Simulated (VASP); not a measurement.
# LaSi (Pnma) in VASP: single point with PBEsol

Aim: the single point of LaSi with PBEsol.

Everything below comes from runs of VASP 6.6.1. Logs are shortened: lines on timing, memory, paths and dates and some standing lists are left out, and cuts for length are marked.

## Step 1: The cell of the first run

It takes space group Pnma (No. 62, orthorhombic). The conventional cell has a = 8.354 Å, b = 3.966 Å, c = 5.977 Å, α = 90.00°, β = 90.00°, γ = 90.00°. La (site symmetry m) has 7 Si at 3.11 to 3.26 Å and 8 La at 3.77 to 3.97 Å within 4.1 Å. Within 3.3 Å of Si (site symmetry m) lie 2 Si at 2.49 Å and 7 La at 3.11 to 3.26 Å.

## Step 2: Single point, PBEsol

Input file INCAR:

```
PREC = Accurate
ENCUT = 520
EDIFF = 1E-6
ISMEAR = 0
SIGMA = 0.1
LREAL = False
LASPH = True
NELM = 60
ALGO = Normal
ISIF = 2
LWAVE = False
LCHARG = True
GGA = PS
LELF = True
LVHAR = True
NBANDS = 40
```

Input file KPOINTS:

```
regular mesh
0
Gamma
  4 6 4
```

Input file POSCAR:

```
LaSi
1.0
    8.3537862465      0.0000000000      0.0000000000
    0.0000000000      3.9662603993      0.0000000000
    0.0000000000      0.0000000000      5.9768859956
La Si
4 4
Direct
    0.8204724842      0.2500000000      0.1134795923
    0.3204724842      0.2500000000      0.3865204077
    0.1795275158      0.7500000000      0.8865204077
    0.6795275158      0.7500000000      0.6134795923
   -0.0329579398      0.2500000000      0.6169027553
    0.4670420602      0.2500000000      0.8830972447
    1.0329579398      0.7500000000      0.3830972447
    0.5329579398      0.7500000000      0.1169027553
```

Potentials or basis: VASP PAW PBE potentials, release 64 (La, Si).

Command:

```console
cat potpaw_PBE.64/La/POTCAR potpaw_PBE.64/Si/POTCAR > POTCAR
mpirun -np 1 vasp_std > vasp.out
```

OUTCAR:

```text
PREC = Accurate
   ENCUT = 520
   EDIFF = 1E-6
   ISMEAR = 0
   LREAL = False
   LASPH = True
   NELM = 60
   ISIF = 2
   GGA = PS

 ion  position               nearest neighbor table
   1  0.820  0.250  0.113-   7 3.11   7 3.11   8 3.11   8 3.11   5 3.21   5 3.25   6 3.26
   2  0.320  0.250  0.387-   8 3.11   8 3.11   7 3.11   7 3.11   6 3.21   6 3.25   5 3.26
   3  0.180  0.750  0.887-   5 3.11   5 3.11   6 3.11   6 3.11   7 3.21   7 3.25   8 3.26
   4  0.680  0.750  0.613-   6 3.11   6 3.11   5 3.11   5 3.11   8 3.21   8 3.25   7 3.26
   5  0.967  0.250  0.617-   7 2.49   7 2.49   3 3.11   3 3.11   4 3.11   4 3.11   1 3.21   1 3.25
                             2 3.26
   6  0.467  0.250  0.883-   8 2.49   8 2.49   4 3.11   4 3.11   3 3.11   3 3.11   2 3.21   2 3.25
                             1 3.26
   7  0.033  0.750  0.383-   5 2.49   5 2.49   1 3.11   1 3.11   2 3.11   2 3.11   3 3.21   3 3.25
                             4 3.26
   8  0.533  0.750  0.117-   6 2.49   6 2.49   2 3.11   2 3.11   1 3.11   1 3.11   4 3.21   4 3.25
                             3 3.26

  LATTYP: Found a simple orthorhombic cell.
 ALAT       =     3.9662603993
 B/A-ratio  =     1.5069323226
 C/A-ratio  =     2.1062122517

  Lattice vectors:

 A1 = (   0.0000000000,   3.9662603993,   0.0000000000)
 A2 = (   0.0000000000,   0.0000000000,   5.9768859956)
 A3 = (   8.3537862465,   0.0000000000,   0.0000000000)

Analysis of symmetry for initial positions (statically):
=====================================================================
 Subroutine PRICEL returns:
 Original cell was already a primitive cell.

 Routine SETGRP: Setting up the symmetry group for a
 simple orthorhombic supercell.

 Subroutine GETGRP returns: Found  8 space group operations
 (whereof  2 operations were pure point group operations)
 out of a pool of  8 trial point group operations.

The static configuration has the point symmetry S_2 .
 The point group associated with its full space group is D_2h.

Analysis of symmetry for dynamics (positions and initial velocities):
=====================================================================
 Subroutine PRICEL returns:
 Original cell was already a primitive cell.

 Routine SETGRP: Setting up the symmetry group for a
 simple orthorhombic supercell.

 Subroutine GETGRP returns: Found  8 space group operations
[... 113 lines left out ...]
   LASPH  =      T    aspherical Exc in radial PAW
   ENCUT  =  520.0 eV  38.22 Ry    6.18 a.u.  15.53  7.37 11.11*2*pi/ulx,y,z
   NELM   =     60;   NELMIN=  2; NELMDL= -5     # of ELM steps
   EDIFF  = 0.1E-05   stopping-criterion for ELM
   LREAL  =      F    real-space projection
   EDIFFG = 0.1E-04   stopping-criterion for IOM
   NSW    =      0    number of steps for IOM
   IBRION =     -1    ionic relax: 0-MD 1-quasi-New 2-CG
   NFREE  =      0    steps in history (QN), initial steepest desc. (CG)
   ISIF   =      2    stress and relaxation
   ISYM   =      2    0-nonsym 1-usesym 2-fastsym
   POTIM  = 0.5000    time-step for ionic-motion
   TEBEG  =    0.0;   TEEND  =   0.0 temperature during run
   PSTRESS=    0.0 pullay stress
   NELECT =      60.0000    total number of electrons
   NUPDOWN=      -1.0000    fix difference up-down
   EMIN   =  10.00;   EMAX   =-10.00  energy-range for DOS
   EFERMI =   0.00;   METHOD = LEGACY
   ISMEAR =     0;   SIGMA  =   0.10  broadening in eV -4-tet -1-fermi 0-gaus
   EFERMI_NEDOS =   21; number of points for ismear=-14 and -15
   IALGO  =     38    algorithm
   IMIX   =      4    mixing-type and parameters
     AMIX     =   0.40;   BMIX     =  1.00
     AMIX_MAG =   1.60;   BMIX_MAG =  1.00
  volume/ion in A,a.u.               =      24.75       167.05
  Fermi-wavevector in a.u.,A,eV,Ry     =   1.099543  2.077834 16.449361  1.208994
  Thomas-Fermi vector in A             =   2.235939
   LORBIT       =      0    0 simple, 1 ext, 2 COOP (PROOUT), +10 PAW based schemes
   GGA     = PS    functional components
   LHFCALC =     F    Hartree Fock is set to
   AEXX    =    0.0000 exact exchange contribution
   IVDW    =     0    specifies the selected vdW correction
   LEPSILON=     F    determine dielectric tensor
   LRPA    =     F    only Hartree local field effects (RPA)
 non-spin polarized calculation
 Gauss-broadening in eV      SIGMA  =   0.10
  energy-cutoff  :      520.00
  volume of cell :      198.03
 maximum number of plane-waves:      5357
 NGX is ok and might be reduce to    64
   NGX = 31   NGY = 15   NGZ = 23

 number of electron      59.9999999 magnetization

 Free energy of the ion-electron system (eV)
  ---------------------------------------------------
  ext. energy  EPLUGINS =         0.00000000
  ---------------------------------------------------
  free energy    TOTEN  =       -50.60419375 eV

  energy without entropy =      -50.56409732  energy(sigma->0) =      -50.58414554

 E-fermi :   8.4306     XC(G=0): -10.3036

 val. band max:        8.4242954563   @ k =   0.2500   0.1667   0.2500
 cond. band min:       8.4365747719   @ k =   0.2500   0.3333   0.0000
 fundamental gap:      0.0122793156
 Fermi energy:         8.4306299898

 k-point     1 :       0.0000    0.0000    0.0000
  band No.  band energies     occupation
      1     -23.9509      2.00000
      2     -23.8896      2.00000
      3     -23.8140      2.00000
      4     -23.7708      2.00000
      5      -8.1819      2.00000
      6      -8.1606      2.00000
[... 1021 lines left out ...]
     39      10.4842      0.00000
     40      10.4844      0.00000

 [... further k-points ...]
[... 5 lines left out ...]
  --------------------------------------------------------------------------------------
  -------------------------------------------------------------------------------------
  Total       -0.2679454      0.1962259      0.0188173      0.0000000      0.0000000      0.0000000
  in kB       -2.1677903      1.5875496      0.1522400      0.0000000      0.0000000      0.0000000
  external PRESSURE =      -0.1426669 kB  Pullay stress =       0.0000000 kB

 VOLUME and BASIS-vectors are now :
 -----------------------------------------------------------------------------
  energy-cutoff  :      520.00
  volume of cell :      198.03
      direct lattice vectors                 reciprocal lattice vectors
     8.353786247  0.000000000  0.000000000     0.119706199  0.000000000  0.000000000
     0.000000000  3.966260399  0.000000000     0.000000000  0.252126663  0.000000000
     0.000000000  0.000000000  5.976885996     0.000000000  0.000000000  0.167311205

 POSITION                                       TOTAL-FORCE (eV/Angst)
 -----------------------------------------------------------------------------------
      6.85405      0.99157      0.67825         0.000038      0.000000     -0.020468
      2.67716      0.99157      2.31019         0.000038      0.000000      0.020468
      1.49973      2.97470      5.29863        -0.000038     -0.000000      0.020468
      5.67663      2.97470      3.66670        -0.000038      0.000000     -0.020468
      8.07846      0.99157      3.68716        -0.003402      0.000000     -0.009940
      3.90157      0.99157      5.27817        -0.003402      0.000000      0.009940
      0.27532      2.97470      2.28973         0.003402      0.000000      0.009940
      4.45222      2.97470      0.69871         0.003402      0.000000     -0.009940
 -----------------------------------------------------------------------------------
    total drift:                               -0.000000     -0.000000     -0.000000

  FREE ENERGIE OF THE ION-ELECTRON SYSTEM (eV)
  ---------------------------------------------------
  free  energy   TOTEN  =       -50.6041937511 eV

  energy  without entropy=      -50.5640973227  energy(sigma->0) =      -50.58414554
```

OSZICAR:

```text
N       E                     dE             d eps       ncg     rms          rms(c)
DAV:   1     0.692622018859E+03    0.69262E+03   -0.20583E+04  2880   0.197E+03
DAV:   2     0.107822765598E+03   -0.58480E+03   -0.56547E+03  4272   0.391E+02
DAV:   3    -0.338626217136E+02   -0.14169E+03   -0.13820E+03  4680   0.237E+02
DAV:   4    -0.485099867545E+02   -0.14647E+02   -0.14276E+02  5376   0.888E+01
DAV:   5    -0.506329337476E+02   -0.21229E+01   -0.20854E+01  5728   0.315E+01    0.847E+00
DAV:   6    -0.506280323114E+02    0.49014E-02   -0.42888E+00  5568   0.132E+01    0.445E+00
DAV:   7    -0.505993956940E+02    0.28637E-01   -0.77204E-01  5680   0.657E+00    0.117E+00
DAV:   8    -0.506025531034E+02   -0.31574E-02   -0.11070E-01  5680   0.238E+00    0.235E-01
DAV:   9    -0.506039060972E+02   -0.13530E-02   -0.15626E-02  5592   0.931E-01    0.134E-01
DAV:  10    -0.506041046929E+02   -0.19860E-03   -0.30382E-03  5456   0.424E-01    0.249E-02
DAV:  11    -0.506041583306E+02   -0.53638E-04   -0.63895E-04  5456   0.169E-01    0.134E-02
DAV:  12    -0.506041809528E+02   -0.22622E-04   -0.18610E-04  5032   0.836E-02    0.871E-03
DAV:  13    -0.506041864835E+02   -0.55307E-05   -0.44635E-05  4360   0.425E-02    0.817E-03
DAV:  14    -0.506041929103E+02   -0.64268E-05   -0.49385E-05  4912   0.415E-02    0.387E-03
DAV:  15    -0.506041937511E+02   -0.84085E-06   -0.87923E-06  3760   0.201E-02
   1 F= -.50604194E+02 E0= -.50584146E+02  d E =-.400964E-01
```

stdout:

```text
POSCAR found type information on POSCAR LaSi
 POSCAR found :  2 types and       8 ions
 scaLAPACK will be used
 -----------------------------------------------------------------------------
|                                                                             |
|                                                                             |
|     You enforced a specific xc type in the INCAR file but a different       |
|     I HOPE YOU KNOW WHAT YOU ARE DOING!                                     |
|                                                                             |
 -----------------------------------------------------------------------------

 LDA part: xc-table for (Slater+PW92), standard interpolation
 POSCAR, INCAR and KPOINTS ok, starting setup
 FFT: planning ... GRIDC
 FFT: planning ... GRID_SOFT
 FFT: planning ... GRID
 WAVECAR not read
 entering main loop
```

Wall time 4.7 min (1 thread of AMD EPYC 9R45 (Zen 5), shared host); peak memory 0.4 GiB.

Results:

* Free energy: -50.6042 eV
* Pressure: 0.0 GPa
* Largest force: 0.020 eV/Å
* Band gap on the k mesh: zero (band 30 reaches 9.08 eV, above the bottom of band 31 at 8.05 eV)

Forces on the atoms (eV/Å):
```
La   0.000  0.000 -0.020
La   0.000  0.000  0.020
La   0.000  0.000  0.020
La   0.000  0.000 -0.020
Si  -0.003  0.000 -0.010
Si  -0.003  0.000  0.010
Si   0.003  0.000  0.010
Si   0.003  0.000 -0.010
```

Stress tensor (GPa, compression positive):
```
-0.22  0.00  0.00
 0.00  0.16  0.00
 0.00  0.00  0.02
```

Caveat: the PAW data sets were made with another functional, which shifts forces and pressure a little; spin-orbit coupling is left out, which moves the levels of the heavy elements.
